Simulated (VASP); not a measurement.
# Cd2TeO (P4/mmm) in VASP: further runs

The runs below take Cd2TeO through relaxation of cell and atoms, with PBE.

Everything below comes from runs of VASP 6.6.1. Logs are shortened: lines on timing, memory, paths and dates and some standing lists are left out, and cuts for length are marked.

## 1. Starting point

Symmetry: P4/mmm, No. 123, tetragonal system. The conventional cell has a = 3.565 Å, b = 3.565 Å, c = 7.383 Å, α = 90.00°, β = 90.00°, γ = 90.00°. Around Cd (site symmetry 4mm) lie 4 Te at 3.05 Å and 4 O at 3.20 Å and 1 Cd at 3.45 Å. Te (site symmetry 4/mmm) is surrounded by 8 Cd at 3.05 Å. O (site symmetry 4/mmm) is surrounded by 8 Cd at 3.20 Å and 4 O at 3.57 Å.

The cell was built by a generator and needn't be a form met in nature.

## 2. Relaxation of cell and atoms, PBE

INCAR reads:

```
  PREC = Normal
  ENCUT = 520
  EDIFF = 1E-4
  ISMEAR = 0
  SIGMA = 0.15
  LREAL = F
  LASPH = T
  NELM = 60
  ALGO = Fast
  ISIF = 3
  LWAVE = F
  LCHARG = F
  GGA = PE
  IBRION = 2
  NSW = 24
  EDIFFG = -0.08
```

KPOINTS reads:

```
regular mesh
0
Gamma
  4 4 2
```

POSCAR reads:

```
Cd2TeO
1.0
    3.5652893300      0.0000000000      0.0000000000
    0.0000000000      3.5652893300      0.0000000000
    0.0000000000      0.0000000000      7.3831695500
Cd Te O
2 1 1
Direct
    0.0000000000      0.0000000000      0.7664309700
    0.0000000000      0.0000000000      0.2335690300
    0.5000000000      0.5000000000      0.0000000000
    0.5000000000      0.5000000000      0.5000000000
```

Potentials or basis: VASP PAW PBE potentials, release 64 (Cd, Te, O).

Started as:

```console
cat potpaw_PBE.64/Cd/POTCAR potpaw_PBE.64/Te/POTCAR potpaw_PBE.64/O/POTCAR > POTCAR
mpirun -np 1 vasp_std > vasp.out
```

OUTCAR:

```text
PREC = Normal
   ENCUT = 520
   EDIFF = 1E-4
   ISMEAR = 0
   LREAL = F
   LASPH = T
   NELM = 60
   ISIF = 3
   GGA = PE
   IBRION = 2
   NSW = 24
   EDIFFG = -0.08

 ion  position               nearest neighbor table
   1  0.000  0.000  0.766-   3 3.05   3 3.05   3 3.05   3 3.05   2 3.45
   2  0.000  0.000  0.234-   3 3.05   3 3.05   3 3.05   3 3.05   1 3.45
   3  0.500  0.500  0.000-   1 3.05   2 3.05   1 3.05   2 3.05   1 3.05   2 3.05   1 3.05   2 3.05

   4  0.500  0.500  0.500-

  LATTYP: Found a simple tetragonal cell.
 ALAT       =     3.5652893300
 C/A-ratio  =     2.0708472347

  Lattice vectors:

 A1 = (   3.5652893300,   0.0000000000,   0.0000000000)
 A2 = (   0.0000000000,   3.5652893300,   0.0000000000)
 A3 = (   0.0000000000,   0.0000000000,   7.3831695500)

Analysis of symmetry for initial positions (statically):
=====================================================================
 Subroutine PRICEL returns:
 Original cell was already a primitive cell.

 Routine SETGRP: Setting up the symmetry group for a
 simple tetragonal supercell.

 Subroutine GETGRP returns: Found 16 space group operations
 (whereof 16 operations were pure point group operations)
 out of a pool of 16 trial point group operations.

The static configuration has the point symmetry D_4h.

Analysis of symmetry for dynamics (positions and initial velocities):
=====================================================================
 Subroutine PRICEL returns:
 Original cell was already a primitive cell.

 Routine SETGRP: Setting up the symmetry group for a
 simple tetragonal supercell.

 Subroutine GETGRP returns: Found 16 space group operations
 (whereof 16 operations were pure point group operations)
 out of a pool of 16 trial point group operations.

The dynamic configuration has the point symmetry D_4h.

 Subroutine INISYM returns: Found 16 space group operations
 (whereof 16 operations are pure point group operations),
 and found     1 'primitive' translations

----------------------------------------------------------------------------------------

                                     Primitive cell

  volume of cell :      93.8496

  direct lattice vectors                    reciprocal lattice vectors
     3.565289330  0.000000000  0.000000000     0.280482145  0.000000000  0.000000000
     0.000000000  3.565289330  0.000000000     0.000000000  0.280482145  0.000000000
     0.000000000  0.000000000  7.383169550     0.000000000  0.000000000  0.135443185

  length of vectors
     3.565289330  3.565289330  7.383169550     0.280482145  0.280482145  0.135443185

  position of ions in fractional coordinates (direct lattice)
     0.000000000  0.000000000  0.766430970
     0.000000000  0.000000000  0.233569030
     0.500000000  0.500000000  0.000000000
     0.500000000  0.500000000  0.500000000

  ion indices of the primitive-cell ions
   primitive index   ion index
                 1           1
                 2           2
                 3           3
                 4           4

----------------------------------------------------------------------------------------

 KPOINTS: regular mesh

Automatic generation of k-mesh.
 Grid dimensions read from file:
 generate k-points for:    4    4    2

 Generating k-lattice:

  Cartesian coordinates                     Fractional coordinates (reciprocal lattice)
     0.070120536  0.000000000  0.000000000     0.250000000  0.000000000  0.000000000
     0.000000000  0.070120536  0.000000000     0.000000000  0.250000000  0.000000000
     0.000000000  0.000000000  0.067721593     0.000000000  0.000000000  0.500000000

  Length of vectors
     0.070120536  0.070120536  0.067721593

  Shift w.r.t. Gamma in fractional coordinates (k-lattice)
     0.000000000  0.000000000  0.000000000

 Subroutine IBZKPT returns following result:
 ===========================================

 Found     12 irreducible k-points:

 Following reciprocal coordinates:
            Coordinates               Weight
  0.000000  0.000000  0.000000      1.000000
  0.250000  0.000000  0.000000      4.000000
  0.500000  0.000000  0.000000      2.000000
  0.250000  0.250000  0.000000      4.000000
  0.500000  0.250000  0.000000      4.000000
  0.500000  0.500000  0.000000      1.000000
  0.000000  0.000000  0.500000      1.000000
  0.250000  0.000000  0.500000      4.000000
  0.500000  0.000000  0.500000      2.000000
  0.250000  0.250000  0.500000      4.000000
  0.500000  0.250000  0.500000      4.000000
  0.500000  0.500000  0.500000      1.000000
   k-points           NKPTS =     12   k-points in BZ     NKDIM =     12   number of bands    NBANDS=     22
   number of dos      NEDOS =    301   number of ions     NIONS =      4
   total plane-waves  NPLWV =  16800
   dimension x,y,z NGX =    20 NGY =   20 NGZ =   42
   dimension x,y,z NGXF=    40 NGYF=   40 NGZF=   84
   ions per type =               2   1   1
   NGX,Y,Z   is equivalent  to a cutoff of   9.33,  9.33,  9.46 a.u.
   NGXF,Y,Z  is equivalent  to a cutoff of  18.65, 18.65, 18.91 a.u.
 SYSTEM =  unknown system
   PREC   = normal    normal or accurate (medium, high low for compatibility)
   ISTART =      0    job   : 0-new  1-cont  2-samecut
   ICHARG =      2    charge: 1-file 2-atom 10-const
   ISPIN  =      1    spin polarized calculation?
   LNONCOLLINEAR =      F non collinear calculations
   LSORBIT =      F    spin-orbit coupling
   LASPH  =      T    aspherical Exc in radial PAW
   ENCUT  =  520.0 eV  38.22 Ry    6.18 a.u.   6.63  6.63 13.73*2*pi/ulx,y,z
   NELM   =     60;   NELMIN=  2; NELMDL= -5     # of ELM steps
   EDIFF  = 0.1E-03   stopping-criterion for ELM
   LREAL  =      F    real-space projection
   EDIFFG = -.8E-01   stopping-criterion for IOM
   NSW    =     24    number of steps for IOM
   IBRION =      2    ionic relax: 0-MD 1-quasi-New 2-CG
   NFREE  =      1    steps in history (QN), initial steepest desc. (CG)
   ISIF   =      3    stress and relaxation
   ISYM   =      2    0-nonsym 1-usesym 2-fastsym
   POTIM  = 0.5000    time-step for ionic-motion
   TEBEG  =    0.0;   TEEND  =   0.0 temperature during run
   PSTRESS=    0.0 pullay stress
   NELECT =      36.0000    total number of electrons
   NUPDOWN=      -1.0000    fix difference up-down
   EMIN   =  10.00;   EMAX   =-10.00  energy-range for DOS
   EFERMI =   0.00;   METHOD = LEGACY
   ISMEAR =     0;   SIGMA  =   0.15  broadening in eV -4-tet -1-fermi 0-gaus
   EFERMI_NEDOS =   21; number of points for ismear=-14 and -15
   IALGO  =     68    algorithm
   IMIX   =      4    mixing-type and parameters
     AMIX     =   0.40;   BMIX     =  1.00
     AMIX_MAG =   1.60;   BMIX_MAG =  1.00
  volume/ion in A,a.u.               =      23.46       158.33
  Fermi-wavevector in a.u.,A,eV,Ry     =   1.189501  2.247831 19.251060  1.414913
  Thomas-Fermi vector in A             =   2.325607
   LORBIT       =      0    0 simple, 1 ext, 2 COOP (PROOUT), +10 PAW based schemes
   GGA     = PE    functional components
   LHFCALC =     F    Hartree Fock is set to
   AEXX    =    0.0000 exact exchange contribution
   IVDW    =     0    specifies the selected vdW correction
   LEPSILON=     F    determine dielectric tensor
   LRPA    =     F    only Hartree local field effects (RPA)
 conjugate gradient relaxation of ions
 non-spin polarized calculation
 RMM-DIIS sequential band-by-band and
 Gauss-broadening in eV      SIGMA  =   0.15
  energy-cutoff  :      520.00
  volume of cell :       93.85
 maximum number of plane-waves:      2563
   NGX = 13   NGY = 13   NGZ = 27

--------------------------------------- Ionic step        1  -------------------------------------------

 number of electron      35.9999998 magnetization

 Free energy of the ion-electron system (eV)
  ---------------------------------------------------
  ext. energy  EPLUGINS =         0.00000000
  ---------------------------------------------------
  free energy    TOTEN  =        -8.09993184 eV

  energy without entropy =       -8.05629498  energy(sigma->0) =       -8.07811341

 E-fermi :   2.7591     XC(G=0):  -9.7900

 val. band max:        2.7300813790   @ k =   0.5000   0.5000   0.0000
 cond. band min:       2.7868201348   @ k =   0.5000   0.0000   0.5000
 fundamental gap:      0.0567387558
 Fermi energy:         2.7591093717

 k-point     1 :       0.0000    0.0000    0.0000
  band No.  band energies     occupation
      1     -12.4792      2.00000
      2     -10.2480      2.00000
      3      -6.0604      2.00000
      4      -6.0321      2.00000
      5      -6.0209      2.00000
      6      -5.8870      2.00000
[... 396 lines left out ...]
  FREE ENERGIE OF THE ION-ELECTRON SYSTEM (eV)
  ---------------------------------------------------
  free  energy   TOTEN  =        -9.2326915647 eV

  energy  without entropy=       -9.1947695627  energy(sigma->0) =       -9.21373056

[... ionic steps 4 to 13 ...]

--------------------------------------- Ionic step       14  -------------------------------------------

 number of electron      36.0000046 magnetization

------------------------ aborting loop because EDIFF is reached ----------------------------------------

  FORCE on cell =-STRESS in cart. coord.  units (eV):
  Direction    XX          YY          ZZ          XY          YZ          ZX
  --------------------------------------------------------------------------------------
  -------------------------------------------------------------------------------------
  Total       -1.4169835     -1.4169835     -0.3395471      0.0000000      0.0000000      0.0000000
  in kB      -28.3665241    -28.3665241     -6.7973765      0.0000000      0.0000000      0.0000000
  external PRESSURE =     -21.1768082 kB  Pullay stress =       0.0000000 kB
[... 61 lines left out ...]
  energy  without entropy=      -10.5202573321  energy(sigma->0) =      -10.52555729

--------------------------------------- Ionic step       16  -------------------------------------------

 number of electron      36.0000062 magnetization

 Free energy of the ion-electron system (eV)
  ---------------------------------------------------
  ext. energy  EPLUGINS =         0.00000000
  ---------------------------------------------------
  free energy    TOTEN  =       -10.53729440 eV

  energy without entropy =      -10.52682572  energy(sigma->0) =      -10.53206006

 E-fermi :   5.0892     XC(G=0): -10.8644

 val. band max:        4.8009932665   @ k =   0.5000   0.5000   0.0000
 cond. band min:       5.1798087372   @ k =   0.5000   0.2500   0.5000
 fundamental gap:      0.3788154707
 Fermi energy:         5.0891931225

 k-point     1 :       0.0000    0.0000    0.0000
  band No.  band energies     occupation
      1     -12.7382      2.00000
      2      -8.4648      2.00000
      3      -4.4394      2.00000
      4      -4.3345      2.00000
      5      -4.2376      2.00000
      6      -3.9939      2.00000
[... 320 lines left out ...]
  FREE ENERGIE OF THE ION-ELECTRON SYSTEM (eV)
  ---------------------------------------------------
  free  energy   TOTEN  =       -10.5372944041 eV

  energy  without entropy=      -10.5268257151  energy(sigma->0) =      -10.53206006

 reached required accuracy - stopping structural energy minimisation
```

Run time: 92 s. Hardware: 1 thread of Intel Xeon Platinum 8559C (Emerald Rapids), shared host; peak memory 0.16 GiB.

Results:

| Property | Result |
| --- | --- |
| Free energy | -10.5373 eV |
| Relaxed volume | 19.31 Å³/atom |
| Relaxed cell | a = 3.191 Å, b = 3.191 Å, c = 7.587 Å, α = 90.00°, β = 90.00°, γ = 90.00° |
| Space group after relaxing (to 0.05 Å) | P4/mmm (No. 123) |
| Energy gained by relaxing | 609.3 meV/atom |
| Ionic steps | 16 |
| Pressure after relaxing | 0.2 GPa |
| Largest force after relaxing | 0.031 eV/Å |
| Band gap on the k mesh | none (metal or under the smearing width) |

Forces in eV/Å, atoms in the order of the input:
```
Cd   0.000  0.000  0.031
Cd   0.000  0.000 -0.031
Te   0.000  0.000  0.000
O    0.000  0.000  0.000
```

The path:
| step | energy change (eV) | largest force (eV/Å) | pressure (GPa) | volume (Å³) |
| --- | --- | --- | --- | --- |
| 1 | 0.0000 | 2.1313 | -2.38 | 93.85 |
| 2 | -0.5522 | 2.0376 | -2.67 | 89.16 |
| 3 | -1.1328 | 0.0489 | 4.92 | 75.56 |
| 4 | -1.1733 | 1.4474 | -0.24 | 80.83 |
| 5 | -1.2316 | 1.1021 | 1.23 | 78.76 |
| 6 | -1.7655 | 0.0973 | 0.20 | 78.20 |
| 7 | 1.7182 | 17.9887 | 27.42 | 75.57 |
| 8 | -1.8004 | 1.1389 | 1.35 | 78.03 |
| 9 | -2.0475 | 1.2963 | 0.59 | 78.24 |
| 10 | -2.2411 | 1.7939 | 1.69 | 78.23 |
| 11 | -2.2482 | 1.7052 | 1.50 | 78.27 |
| 12 | -2.3477 | 1.0088 | 0.05 | 78.88 |
| 13 | -2.4115 | 0.2277 | -1.79 | 79.84 |
| 14 | -2.4138 | 0.0994 | -2.12 | 80.03 |
| 15 | -2.4309 | 0.0832 | -1.20 | 78.78 |
| 16 | -2.4374 | 0.0307 | 0.19 | 77.24 |

Final structure:
```
CELL_PARAMETERS angstrom
3.19083 0.00000 0.00000
0.00000 3.19083 0.00000
0.00000 0.00000 7.58653
ATOMIC_POSITIONS crystal
Cd 0.00000 0.00000 0.68401
Cd 0.00000 0.00000 0.31599
Te 0.50000 0.50000 0.00000
O 0.50000 0.50000 0.50000
```

Levels at points of the mesh, in eV from the Fermi level:
```csv
k point,band 16,band 17,band 18,band 19,band 20,band 21
"(0.00, 0.00, 0.00)",-2.33,-2.33,1.25,1.25,2.92,3.16
"(0.50, 0.00, 0.00)",-1.95,-1.67,-1.66,1.26,1.74,2.75
"(0.50, 0.50, 0.00)",-3.31,-2.34,-0.75,-0.29,1.67,1.91
"(0.00, 0.00, 0.50)",-2.31,-1.35,0.16,1.23,1.23,5.96
"(0.50, 0.00, 0.50)",-3.26,-1.95,-0.65,1.00,2.75,3.58
"(0.50, 0.50, 0.50)",-3.93,-2.27,-0.90,0.16,0.29,2.90
```

Caveat: the k mesh is coarse (spacing up to 0.44 Å⁻¹), so the values aren't converged; the volume moved by over 15 % at a fixed basis, so the end points are rough; the relaxation stopped at a loose force limit of 0.08 eV/Å, so its end isn't a converged minimum.

## 3. Relaxation of cell and atoms, PBE

This run uses another cell than the first one, of 24.21 Å³/atom, 1.032 times its volume.

INCAR is that of step 2.

KPOINTS reads:

```
regular mesh
0
Gamma
  4 4 3
```

POSCAR reads:

```
Cd2TeO
1.0
    4.5289010500      0.0000000000      0.0000000000
    0.0000000000      4.5289010500      0.0000000000
    0.0000000000      0.0000000000      4.7205905300
Cd Te O
2 1 1
Direct
    0.5000000000      0.0000000000      0.5000000000
    0.0000000000      0.5000000000      0.5000000000
    0.5000000000      0.5000000000      0.0000000000
    0.0000000000      0.0000000000      0.5000000000
```

Potentials or basis: VASP PAW PBE potentials, release 64 (Cd, Te, O).

Started as:

```console
cat potpaw_PBE.64/Cd/POTCAR potpaw_PBE.64/Te/POTCAR potpaw_PBE.64/O/POTCAR > POTCAR
mpirun -np 1 vasp_std > vasp.out
```

It took 34 s on 1 thread of Intel Xeon Platinum 8559C (Emerald Rapids), shared host; peak memory 0.17 GiB.

It converged, with:

| Property | Result |
| --- | --- |
| Free energy | -11.4239 eV |
| Relaxed volume | 22.60 Å³/atom |
| Relaxed cell | a = 4.570 Å, b = 4.570 Å, c = 4.327 Å, α = 90.00°, β = 90.00°, γ = 90.00° |
| Space group after relaxing (to 0.05 Å) | P4/mmm (No. 123) |
| Energy gained by relaxing | 30.9 meV/atom |
| Ionic steps | 5 |
| Pressure after relaxing | -0.3 GPa |
| Band gap on the k mesh | none (metal or under the smearing width) |

Stress tensor (GPa, compression positive):
```
-0.44  0.00  0.00
 0.00 -0.44  0.00
 0.00  0.00 -0.04
```

The path:
| step | energy change (eV) | largest force (eV/Å) | pressure (GPa) | volume (Å³) |
| --- | --- | --- | --- | --- |
| 1 | 0.0000 | 0.0000 | -2.09 | 96.82 |
| 2 | -0.0832 | 0.0000 | -0.48 | 92.44 |
| 3 | -0.0788 | 0.0000 | 3.44 | 86.47 |
| 4 | -0.1004 | 0.0000 | 1.54 | 89.48 |
| 5 | -0.1236 | 0.0000 | -0.31 | 90.38 |

Final structure:
```
Cd Te O
1.0
     4.57033    0.00000    0.00000
     0.00000    4.57033    0.00000
     0.00000    0.00000    4.32698
Cd Te O
2 1 1
Direct
  0.50000 0.00000 0.50000
  0.00000 0.50000 0.50000
  0.50000 0.50000 0.00000
  0.00000 0.00000 0.50000
```

Levels at points of the mesh, in eV from the Fermi level:
```tsv
k point	band 14	band 15	band 16	band 17	band 18	band 19	band 20	band 21	band 22
(0.00, 0.00, 0.00)	-3.45	-2.28	-0.80	-0.80	-0.53	-0.41	1.28	4.97	7.72
(0.50, 0.00, 0.00)	-3.22	-2.72	-1.24	-1.07	-0.73	2.71	4.18	4.46	5.50
(0.50, 0.50, 0.00)	-4.53	-0.91	-0.20	-0.20	0.13	2.09	3.33	4.90	4.90
```

Caveat: the k mesh is coarse (spacing up to 0.44 Å⁻¹), so the values aren't converged; the relaxation stopped at a loose force limit of 0.08 eV/Å, so its end isn't a converged minimum. Spin-orbit coupling is left out, which matters for the levels of Te.

[end of part 1 of 2]
